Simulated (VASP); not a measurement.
Computed with PBEsol GGA, VASP's PBE PAW potentials (set 64) (plane waves; VASP 6.6.1).

VASP ran on this input.

**INCAR**
```
SYSTEM  =  TlBr
PREC  =  Accurate; ENCUT  =  400; LREAL  =  F
LASPH  =  T
EDIFF  =  1E-6; NELM  =  100; ALGO  =  Normal
LMAXMIX  =  4
ISMEAR  =  0; SIGMA  =  0.05
GGA  =  PS
IBRION  =  2; NSW  =  60; ISIF  =  3
EDIFFG  =  -0.01
LWAVE  =  F; LCHARG  =  F
```

**KPOINTS**
```
Automatic mesh
0
Gamma
6 6 6
0 0 0
```

File POSCAR:
```
TlBr
1.0
  3.9157296252   0.0000000000   0.0000000000
  0.0000000000   3.9157296252   0.0000000000
  0.0000000000   0.0000000000   3.9157296252
Tl Br
1 1
Cartesian
  0.0000000000   0.0000000000   0.0000000000
  1.9578648126   1.9578648126   1.9578648126
```

POTCAR, in this order: Tl_d Br (PBE.64 set). Program: vasp_std.

Output

**OUTCAR**
```
 ion  position               nearest neighbor table
   1  0.000  0.000  0.000-   2 3.39   2 3.39   2 3.39   2 3.39   2 3.39   2 3.39   2 3.39   2 3.39
  LATTYP: Found a simple cubic cell.
 ALAT       =     3.9157296252
 Subroutine PRICEL returns:
 Original cell was already a primitive cell.
 Subroutine GETGRP returns: Found 48 space group operations
The static configuration has the point symmetry O_h .
The dynamic configuration has the point symmetry O_h .
 Subroutine INISYM returns: Found 48 space group operations
 Subroutine IBZKPT returns following result:
 Found     20 irreducible k-points:

 Following reciprocal coordinates:
            Coordinates               Weight
  0.000000  0.000000  0.000000      1.000000
  0.166667  0.000000  0.000000      6.000000
  0.333333  0.000000  0.000000      6.000000
  0.500000  0.000000  0.000000      3.000000
  0.166667  0.166667  0.000000     12.000000
  0.333333  0.166667  0.000000     24.000000
  0.500000  0.166667  0.000000     12.000000
  0.333333  0.333333  0.000000     12.000000
  0.500000  0.333333  0.000000     12.000000
  0.500000  0.500000  0.000000      3.000000
...
```

OSZICAR:
```
       N       E                     dE             d eps       ncg     rms          rms(c)
DAV:   1     0.840008548476E+02    0.84001E+02   -0.85831E+03   592   0.997E+02
DAV:   2    -0.315478697348E+01   -0.87156E+02   -0.85365E+02   686   0.223E+02
DAV:   3    -0.622501418213E+01   -0.30702E+01   -0.30659E+01   614   0.384E+01
DAV:   4    -0.624008935429E+01   -0.15075E-01   -0.15075E-01   674   0.335E+00
DAV:   5    -0.624022877155E+01   -0.13942E-03   -0.13942E-03   620   0.309E-01    0.320E+00
DAV:   6    -0.604981415103E+01    0.19041E+00   -0.34367E-01   610   0.351E+00    0.185E+00
DAV:   7    -0.603082880905E+01    0.18985E-01   -0.10475E-01   590   0.169E+00    0.922E-01
DAV:   8    -0.603040520649E+01    0.42360E-03   -0.12604E-02   584   0.853E-01    0.146E-01
DAV:   9    -0.603022103786E+01    0.18417E-03   -0.97488E-04   662   0.207E-01    0.572E-02
DAV:  10    -0.603027851500E+01   -0.57477E-04   -0.15233E-04   578   0.742E-02    0.149E-02
DAV:  11    -0.603027452441E+01    0.39906E-05   -0.21544E-05   590   0.345E-02    0.408E-03
DAV:  12    -0.603027482391E+01   -0.29950E-06   -0.16273E-06   522   0.913E-03
   1 F= -.60302748E+01 E0= -.60302748E+01  d E =-.603027E+01
       N       E                     dE             d eps       ncg     rms          rms(c)
DAV:   1    -0.603113317125E+01   -0.85865E-03   -0.15755E-02   560   0.106E+00    0.162E-01
DAV:   2    -0.603041845500E+01    0.71472E-03   -0.14153E-03   560   0.300E-01    0.531E-02
DAV:   3    -0.603031312833E+01    0.10533E-03   -0.39519E-04   560   0.162E-01    0.392E-02
DAV:   4    -0.603031322943E+01   -0.10110E-06   -0.86411E-06   566   0.214E-02
   2 F= -.60303132E+01 E0= -.60303132E+01  d E =-.384055E-04
       N       E                     dE             d eps       ncg     rms          rms(c)
DAV:   1    -0.603753026055E+01   -0.72171E-02   -0.14090E-01   560   0.318E+00    0.484E-01
DAV:   2    -0.603111013660E+01    0.64201E-02   -0.12785E-02   560   0.906E-01    0.159E-01
DAV:   3    -0.603016404194E+01    0.94609E-03   -0.35578E-03   560   0.486E-01    0.117E-01
DAV:   4    -0.603015240270E+01    0.11639E-04   -0.78659E-05   566   0.647E-02    0.120E-02
DAV:   5    -0.603015006350E+01    0.23392E-05   -0.19287E-05   590   0.348E-02    0.684E-03
DAV:   6    -0.603014983704E+01    0.22645E-06   -0.65974E-07   280   0.710E-03
   3 F= -.60301498E+01 E0= -.60301498E+01  d E =0.124987E-03
       N       E                     dE             d eps       ncg     rms          rms(c)
DAV:   1    -0.603387170741E+01   -0.37216E-02   -0.68389E-02   560   0.222E+00    0.340E-01
DAV:   2    -0.603078686210E+01    0.30848E-02   -0.60866E-03   560   0.623E-01    0.111E-01
DAV:   3    -0.603032303268E+01    0.46383E-03   -0.17187E-03   560   0.337E-01    0.831E-02
DAV:   4    -0.603030904962E+01    0.13983E-04   -0.36925E-05   566   0.445E-02    0.889E-03
DAV:   5    -0.603030765563E+01    0.13940E-05   -0.10226E-05   578   0.254E-02    0.429E-03
DAV:   6    -0.603030761058E+01    0.45055E-07   -0.40568E-07   280   0.555E-03
   4 F= -.60303076E+01 E0= -.60303076E+01  d E =-.327867E-04
```

### OUTCAR
```
------------------------ aborting loop because EDIFF is reached ----------------------------------------
  FORCE on cell =-STRESS in cart. coord.  units (eV):
  Direction    XX          YY          ZZ          XY          YZ          ZX
  --------------------------------------------------------------------------------------
  Total        0.0122281      0.0122281      0.0122281      0.0000000     -0.0000000     -0.0000000
  in kB        0.3276309      0.3276309      0.3276309      0.0000000     -0.0000000     -0.0000000
  external PRESSURE =       0.3276309 kB  Pullay stress =       0.0000000 kB
  volume of cell :       59.80
      direct lattice vectors                 reciprocal lattice vectors
     3.910467749  0.000000000 -0.000000000     0.255723884 -0.000000000  0.000000000
     0.000000000  3.910467749 -0.000000000    -0.000000000  0.255723884 -0.000000000
    -0.000000000  0.000000000  3.910467749     0.000000000  0.000000000  0.255723884
  FREE ENERGIE OF THE ION-ELECTRON SYSTEM (eV)
  ---------------------------------------------------
  free  energy   TOTEN  =        -6.0303076106 eV

  energy  without entropy=       -6.0303076106  energy(sigma->0) =       -6.03030761

 reached required accuracy - stopping structural energy minimisation
```
(Selected blocks of OUTCAR.)

File CONTCAR:
```
TlBr
   1.00000000000000
     3.9104677490969575    0.0000000000000000   -0.0000000000000000
     0.0000000000000000    3.9104677490969575   -0.0000000000000000
    -0.0000000000000000    0.0000000000000000    3.9104677490969575
  Tl              Br
     1     1
Direct
     0.0000000000000000    0.0000000000000000    0.0000000000000000
     0.5000000000000000    0.5000000000000000    0.5000000000000000
```

The compound is TlBr in the CsCl type structure. This run relaxes it. Symmetry was kept, so distortions that lower it aren't found. The start is the result of an earlier pass.
